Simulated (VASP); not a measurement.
# Al6PdRh9 (C2) in VASP: single point with LDA

Aim: the single point of Al6PdRh9 with LDA.

All numbers are computed with VASP 6.6.1; they aren't measurements. Logs are shortened: lines on timing, memory, paths and dates and some standing lists are left out, and cuts for length are marked.

**1. The cell of the first run**

Symmetry: C2, No. 5, monoclinic system. Conventional cell: a = 10.529 Å, b = 7.717 Å, c = 7.380 Å, α = 90.00°, β = 134.50°, γ = 90.00°. Within 3.4 Å of Rh (site symmetry 1) lie 6 Al at 2.49 to 2.77 Å and 1 Pd at 2.68 Å and 7 Rh at 2.71 to 3.38 Å. Rh (site symmetry 2) has 7 Al at 2.56 to 3.71 Å and 8 Rh at 2.63 to 2.71 Å and 2 Pd at 3.75 Å within 3.8 Å. Within 3.4 Å of Rh (site symmetry 1) lie 6 Al at 2.49 to 2.77 Å and 7 Rh at 2.68 to 3.38 Å and 1 Pd at 2.71 Å. Within 3.4 Å of Rh (site symmetry 1) lie 5 Al at 2.47 to 3.40 Å and 7 Rh at 2.62 to 2.90 Å and 1 Pd at 2.67 Å. Rh (site symmetry 1) has 4 Al at 2.49 to 2.65 Å and 7 Rh at 2.62 to 2.97 Å and 1 Pd at 2.63 Å within 3.3 Å. Pd (site symmetry 2) has 7 Al at 2.56 to 3.71 Å and 10 Rh at 2.63 to 3.75 Å within 3.8 Å. Al (site symmetry 1) has 7 Rh at 2.53 to 2.72 Å and 1 Pd at 2.56 Å and 4 Al at 2.67 to 3.01 Å within 3.3 Å. Within 3.3 Å of Al (site symmetry 2) lie 8 Rh at 2.47 to 2.77 Å and 4 Al at 2.72 to 2.94 Å.

**2. Single point, LDA**

INCAR

```
PREC = Accurate ; ENCUT = 520
EDIFF = 1E-7 ; ISMEAR = -1
SIGMA = 0.08 ; LREAL = Auto
LASPH = T ; NELM = 100
ALGO = Normal ; ISIF = 2
LWAVE = F ; LCHARG = F
NBANDS = 96 ; KPAR = 4
```

KPOINTS

```
Automatic mesh
0
Gamma
  6 6 6
```

POSCAR

```
Al6PdRh9
1.0
   -3.7548257569      3.6897637161      3.8583945578
    3.7548257569     -3.6897637161      3.8583945578
    3.7548257569      3.6897637161     -3.8583945578
Rh Pd Al
9 1 6
Direct
   -0.0449536225      0.2115671519      0.6937518639
    0.0181146579      0.5181146579      0.5000000000
   -0.0449536225      0.7612945136      0.2434792256
    0.2719755733      0.0143906150      0.7575849583
    0.2568056568      0.5143906150      0.2424150417
    0.5178152880      0.7115671519      0.7565207744
    0.2598444030      0.7608356491     -0.0009912461
    0.5178152880      0.2612945136      0.3062481361
    0.7618268952      0.2608356491      0.0009912461
    0.0181146579      0.0181146579      0.0000000000
    0.2314808485      0.2474688803      0.4840119681
    0.4727923205     -0.0272076795      0.5000000000
    0.7957521540      0.5135362116      0.7822159424
    0.4727923205      0.4727923205      0.0000000000
    0.7634569122      0.7474688803      0.5159880319
    0.7313202692      0.0135362116      0.2177840576
```

Potentials or basis: VASP PAW LDA potentials, release 64 (Rh_pv, Pd, Al).

Run with:

```
cat potpaw_LDA.64/Rh_pv/POTCAR potpaw_LDA.64/Pd/POTCAR potpaw_LDA.64/Al/POTCAR > POTCAR
mpirun -np 4 vasp_std > vasp.out
```

OUTCAR:

```text
PREC = Accurate
   ENCUT = 520
   EDIFF = 1E-7
   ISMEAR = -1
   LREAL = Auto
   LASPH = T
   NELM = 100
   ISIF = 2

 ion  position               nearest neighbor table
   1  0.955  0.212  0.694-  13 2.49  16 2.52  15 2.53  12 2.60  11 2.63  10 2.68   9 2.71   2 2.71
                             4 2.73  14 2.77   5 2.90   7 2.97   8 3.25
   2  0.018  0.518  0.500-  15 2.56  11 2.56   7 2.63   9 2.63   4 2.67   5 2.67   3 2.68   6 2.68
                             1 2.71   8 2.71  16 2.73  13 2.73
   3  0.955  0.761  0.243-  13 2.49  16 2.52  15 2.53  14 2.60  11 2.63   2 2.68   9 2.71  10 2.71
                             4 2.73  12 2.77   5 2.90   7 2.97   6 3.25
   4  0.272  0.014  0.758-  14 2.47  12 2.47   9 2.62   7 2.65  10 2.67   2 2.67  11 2.70  15 2.72
                             1 2.73   3 2.73   8 2.90   6 2.90
   5  0.257  0.514  0.242-  14 2.47  12 2.47   7 2.62   9 2.65  10 2.67   2 2.67  15 2.70  11 2.72
                             8 2.73   6 2.73   1 2.90   3 2.90
   6  0.518  0.712  0.757-  16 2.49  13 2.52  11 2.53  14 2.60  15 2.63   2 2.68   7 2.71  10 2.71
                             5 2.73  12 2.77   4 2.90   9 2.97   3 3.25
   7  0.260  0.761  0.999-  13 2.49  16 2.53   5 2.62  10 2.63   2 2.63   4 2.65  14 2.65  12 2.65
                             8 2.71   6 2.71   1 2.97   3 2.97
   8  0.518  0.261  0.306-  16 2.49  13 2.52  11 2.53  12 2.60  15 2.63  10 2.68   7 2.71   2 2.71
                             5 2.73  14 2.77   4 2.90   9 2.97   1 3.25
   9  0.762  0.261  0.001-  16 2.49  13 2.53   4 2.62  10 2.63   2 2.63   5 2.65  12 2.65  14 2.65
                             3 2.71   1 2.71   8 2.97   6 2.97
  10  0.018  0.018  0.000-  11 2.56  15 2.56   7 2.63   9 2.63   4 2.67   5 2.67   8 2.68   1 2.68
                             3 2.71   6 2.71  13 2.73  16 2.73
  11  0.231  0.247  0.484-   8 2.53   6 2.53  10 2.56   2 2.56   3 2.63   1 2.63  16 2.67   4 2.70
                            12 2.72  14 2.72   5 2.72  13 3.01
  12  0.473  0.973  0.500-   4 2.47   5 2.47   8 2.60   1 2.60   9 2.65   7 2.65  11 2.72  15 2.72
                             6 2.77   3 2.77  13 2.94  16 2.94
  13  0.796  0.514  0.782-   1 2.49   3 2.49   7 2.49   6 2.52   8 2.52   9 2.53  15 2.67  10 2.73
                             2 2.73  12 2.94  14 2.94  11 3.01
  14  0.473  0.473  0.000-   5 2.47   4 2.47   3 2.60   6 2.60   7 2.65   9 2.65  15 2.72  11 2.72
                             1 2.77   8 2.77  16 2.94  13 2.94
  15  0.763  0.747  0.516-   1 2.53   3 2.53   2 2.56  10 2.56   8 2.63   6 2.63  13 2.67   5 2.70
                            14 2.72  12 2.72   4 2.72  16 3.01
  16  0.731  0.014  0.218-   6 2.49   8 2.49   9 2.49   3 2.52   1 2.52   7 2.53  11 2.67   2 2.73
                            10 2.73  12 2.94  14 2.94  15 3.01

  LATTYP: Found a body centered orthorhombic cell.
 ALAT       =     7.3795274322
 B/A-ratio  =     1.0176331185
 C/A-ratio  =     1.0457023416

  Lattice vectors:

 A1 = (   3.7548257569,  -3.6897637161,  -3.8583945578)
 A2 = (  -3.7548257569,   3.6897637161,  -3.8583945578)
 A3 = (   3.7548257569,   3.6897637161,   3.8583945578)

Analysis of symmetry for initial positions (statically):
=====================================================================
 Subroutine PRICEL returns:
 Original cell was already a primitive cell.

 Routine SETGRP: Setting up the symmetry group for a
 body centered orthorhombic supercell.

 Subroutine GETGRP returns: Found  2 space group operations
 (whereof  2 operations were pure point group operations)
 out of a pool of  8 trial point group operations.

The static configuration has the point symmetry C_2 .

Analysis of symmetry for dynamics (positions and initial velocities):
=====================================================================
 Subroutine PRICEL returns:
 Original cell was already a primitive cell.

 Routine SETGRP: Setting up the symmetry group for a
 body centered orthorhombic supercell.

 Subroutine GETGRP returns: Found  2 space group operations
 (whereof  2 operations were pure point group operations)
 out of a pool of  8 trial point group operations.

The dynamic configuration has the point symmetry C_2 .

 Subroutine INISYM returns: Found  2 space group operations
 (whereof  2 operations are pure point group operations),
 and found     1 'primitive' translations

----------------------------------------------------------------------------------------

                                     Primitive cell

  volume of cell :     213.8233

  direct lattice vectors                    reciprocal lattice vectors
    -3.754825757  3.689763716  3.858394558     0.000000000  0.135510032  0.129587577
     3.754825757 -3.689763716  3.858394558     0.133161971  0.000000000  0.129587577
     3.754825757  3.689763716 -3.858394558     0.133161971  0.135510032  0.000000000

  length of vectors
     6.526889099  6.526889099  6.526889099     0.187499090  0.185809178  0.189987051

  position of ions in fractional coordinates (direct lattice)
     0.955046377  0.211567152  0.693751864
     0.018114658  0.518114658  0.500000000
     0.955046377  0.761294514  0.243479226
     0.271975573  0.014390615  0.757584958
     0.256805657  0.514390615  0.242415042
     0.517815288  0.711567152  0.756520774
[... 8 lines left out ...]
     0.763456912  0.747468880  0.515988032
     0.731320269  0.013536212  0.217784058

  ion indices of the primitive-cell ions
   primitive index   ion index
                 1           1
                 2           2
                 3           3
                 4           4
                 5           5
                 6           6
[... 8 lines left out ...]
                15          15
                16          16

----------------------------------------------------------------------------------------

 KPOINTS: Automatic mesh

Automatic generation of k-mesh.
 Grid dimensions read from file:
 generate k-points for:    6    6    6

 Generating k-lattice:

  Cartesian coordinates                     Fractional coordinates (reciprocal lattice)
     0.000000000  0.022585005  0.021597929     0.166666667 -0.000000000  0.000000000
     0.022193662  0.000000000  0.021597929    -0.000000000  0.166666667  0.000000000
     0.022193662  0.022585005  0.000000000    -0.000000000  0.000000000  0.166666667

  Length of vectors
     0.031249848  0.030968196  0.031664508

  Shift w.r.t. Gamma in fractional coordinates (k-lattice)
     0.000000000  0.000000000  0.000000000

 Subroutine IBZKPT returns following result:
 ===========================================

 Found     68 irreducible k-points:

 Following reciprocal coordinates:
            Coordinates               Weight
  0.000000  0.000000  0.000000      1.000000
  0.166667 -0.000000  0.000000      4.000000
  0.333333 -0.000000  0.000000      4.000000
  0.500000 -0.000000  0.000000      2.000000
  0.000000  0.166667  0.000000      4.000000
  0.166667  0.166667  0.000000      4.000000
[... 16 lines left out ...]
 -0.333333  0.333333 -0.000000      2.000000
 -0.000000  0.000000 -0.333333      2.000000
 [... further k-points ...]
   k-points           NKPTS =     68   k-points in BZ     NKDIM =     68   number of bands    NBANDS=     96
   number of dos      NEDOS =    301   number of ions     NIONS =     16
   total plane-waves  NPLWV = 125000
   dimension x,y,z NGX =    50 NGY =   50 NGZ =   50
   dimension x,y,z NGXF=   100 NGYF=  100 NGZF=  100
   ions per type =               9   1   6
   NGX,Y,Z   is equivalent  to a cutoff of  12.74, 12.74, 12.74 a.u.
   NGXF,Y,Z  is equivalent  to a cutoff of  25.47, 25.47, 25.47 a.u.
 SYSTEM =  unknown system
   PREC   = accura    normal or accurate (medium, high low for compatibility)
   ISTART =      0    job   : 0-new  1-cont  2-samecut
   ICHARG =      2    charge: 1-file 2-atom 10-const
   ISPIN  =      1    spin polarized calculation?
   LNONCOLLINEAR =      F non collinear calculations
   LSORBIT =      F    spin-orbit coupling
   LASPH  =      T    aspherical Exc in radial PAW
   ENCUT  =  520.0 eV  38.22 Ry    6.18 a.u.  12.14 12.14 12.14*2*pi/ulx,y,z
   NELM   =    100;   NELMIN=  2; NELMDL= -5     # of ELM steps
   EDIFF  = 0.1E-06   stopping-criterion for ELM
   LREAL  =      T    real-space projection
   EDIFFG = 0.1E-05   stopping-criterion for IOM
   NSW    =      0    number of steps for IOM
   IBRION =     -1    ionic relax: 0-MD 1-quasi-New 2-CG
   NFREE  =      0    steps in history (QN), initial steepest desc. (CG)
   ISIF   =      2    stress and relaxation
   ISYM   =      2    0-nonsym 1-usesym 2-fastsym
   POTIM  = 0.5000    time-step for ionic-motion
   TEBEG  =    0.0;   TEEND  =   0.0 temperature during run
   PSTRESS=    0.0 pullay stress
   NELECT =     163.0000    total number of electrons
   NUPDOWN=      -1.0000    fix difference up-down
   EMIN   =  10.00;   EMAX   =-10.00  energy-range for DOS
   EFERMI =   0.00;   METHOD = LEGACY
   ISMEAR =    -1;   SIGMA  =   0.08  broadening in eV -4-tet -1-fermi 0-gaus
   EFERMI_NEDOS =   21; number of points for ismear=-14 and -15
   IALGO  =     38    algorithm
   IMIX   =      4    mixing-type and parameters
     AMIX     =   0.40;   BMIX     =  1.00
     AMIX_MAG =   1.60;   BMIX_MAG =  1.00
  volume/ion in A,a.u.               =      13.36        90.18
  Fermi-wavevector in a.u.,A,eV,Ry     =   1.495498  2.826081 30.429606  2.236513
  Thomas-Fermi vector in A             =   2.607635
   LORBIT       =      0    0 simple, 1 ext, 2 COOP (PROOUT), +10 PAW based schemes
   GGA     = CA    functional components
   LHFCALC =     F    Hartree Fock is set to
   AEXX    =    0.0000 exact exchange contribution
   IVDW    =     0    specifies the selected vdW correction
   LEPSILON=     F    determine dielectric tensor
   LRPA    =     F    only Hartree local field effects (RPA)
 non-spin polarized calculation
  energy-cutoff  :      520.00
  volume of cell :      213.82
 maximum number of plane-waves:      5796
 NGX is ok and might be reduce to    50
   NGX = 25   NGY = 25   NGZ = 25

 number of electron     163.0000001 magnetization

 Free energy of the ion-electron system (eV)
  ---------------------------------------------------
  ext. energy  EPLUGINS =         0.00000000
  ---------------------------------------------------
  free energy    TOTEN  =      -119.66096689 eV

  energy without entropy =     -119.36783294  energy(sigma->0) =     -119.51439991

 E-fermi :  11.0272     XC(G=0): -13.2051

 val. band max:       11.0248302375   @ k =  -0.3333  -0.3333   0.1667
 cond. band min:      11.0345988429   @ k =   0.0000   0.5000   0.1667
 fundamental gap:      0.0097686054
 Fermi energy:        11.0272466513

 k-point     1 :       0.0000    0.0000    0.0000
  band No.  band energies     occupation
      1     -35.3838      2.00000
      2     -35.2955      2.00000
      3     -35.2327      2.00000
      4     -35.1838      2.00000
      5     -35.1740      2.00000
      6     -35.1246      2.00000
[... 85 lines left out ...]
     92      12.5895      0.00000
     93      13.0437      0.00000

 k-point     2 :       0.1667   -0.0000    0.0000
  band No.  band energies     occupation
      1     -35.3863      2.00000
      2     -35.2912      2.00000
      3     -35.2339      2.00000
      4     -35.1955      2.00000
      5     -35.1747      2.00000
      6     -35.1212      2.00000
[... 2101 lines left out ...]
     92      13.8832      0.00000
     93      14.5463      0.00000

 k-point    24 :      -0.0000    0.0000   -0.3333
  band No.  band energies     occupation
      1     -35.3979      2.00000
      2     -35.2760      2.00000
      3     -35.2486      2.00000
      4     -35.2194      2.00000
      5     -35.1521      2.00000
      6     -35.1210      2.00000
[... 85 lines left out ...]
     92      13.8779      0.00000
     93      14.5482      0.00000

 [... further k-points ...]

 [bands above 93 left out]

------------------------ aborting loop because EDIFF is reached ----------------------------------------

  FORCE on cell =-STRESS in cart. coord.  units (eV):
  Direction    XX          YY          ZZ          XY          YZ          ZX
  --------------------------------------------------------------------------------------
  -------------------------------------------------------------------------------------
  Total        2.1844805      2.6182179      1.8569196      0.1343837      0.0000000      0.0000000
  in kB       16.3683081     19.6183011     13.9138947      1.0069367      0.0000000      0.0000000
  external PRESSURE =      16.6335013 kB  Pullay stress =       0.0000000 kB

 VOLUME and BASIS-vectors are now :
 -----------------------------------------------------------------------------
  energy-cutoff  :      520.00
  volume of cell :      213.82
      direct lattice vectors                 reciprocal lattice vectors
    -3.754825757  3.689763716  3.858394558     0.000000000  0.135510032  0.129587577
     3.754825757 -3.689763716  3.858394558     0.133161971  0.000000000  0.129587577
     3.754825757  3.689763716 -3.858394558     0.133161971  0.135510032  0.000000000

 POSITION                                       TOTAL-FORCE (eV/Angst)
 -----------------------------------------------------------------------------------
     -0.18672      5.30304      1.82449        -0.112327     -0.208838      0.154799
      3.75483      0.00000      0.13979         0.000000      0.000000     -0.036858
      0.18672      1.61328      5.68288         0.067496      0.106862      0.080913
      1.87741      3.74574     -1.81815        -0.282747     -0.028699      0.169220
      1.87741     -0.05597      2.04025         0.282747      0.028699      0.169220
      3.56811      2.07648      1.82449        -0.067496     -0.106862      0.080913
[... 8 lines left out ...]
      1.87741      1.96287      3.83886        -0.057627     -0.097042     -0.002962
     -1.87741      3.45203      2.03365         0.045185     -0.065789     -0.107830
 -----------------------------------------------------------------------------------
    total drift:                               -0.000002     -0.000001     -0.004434

  FREE ENERGIE OF THE ION-ELECTRON SYSTEM (eV)
  ---------------------------------------------------
  free  energy   TOTEN  =      -119.6609668886 eV

  energy  without entropy=     -119.3678329357  energy(sigma->0) =     -119.51439991
```

It took 30 min on 4 MPI ranks of AMD EPYC 7R43 (Zen 3), shared host; peak memory 0.84 GiB.

What came out:

- Free energy: -119.6610 eV
- Pressure: 1.7 GPa
- Largest force: 0.408 eV/Å
- Band gap on the k mesh: zero (an odd number of electrons rules out a gap without spin polarisation)

Forces in eV/Å, atoms in the order of the input:
```
Rh  -0.112 -0.209  0.155
Rh   0.000  0.000 -0.037
Rh   0.067  0.107  0.081
Rh  -0.283 -0.029  0.169
Rh   0.283  0.029  0.169
Rh  -0.067 -0.107  0.081
Rh  -0.273  0.229 -0.043
Rh   0.112  0.209  0.155
Rh   0.273 -0.229 -0.043
Pd   0.000  0.000 -0.408
Al   0.058  0.097 -0.003
Al   0.000  0.000 -0.092
Al  -0.045  0.066 -0.108
Al   0.000  0.000  0.035
Al  -0.058 -0.097 -0.003
Al   0.045 -0.066 -0.108
```
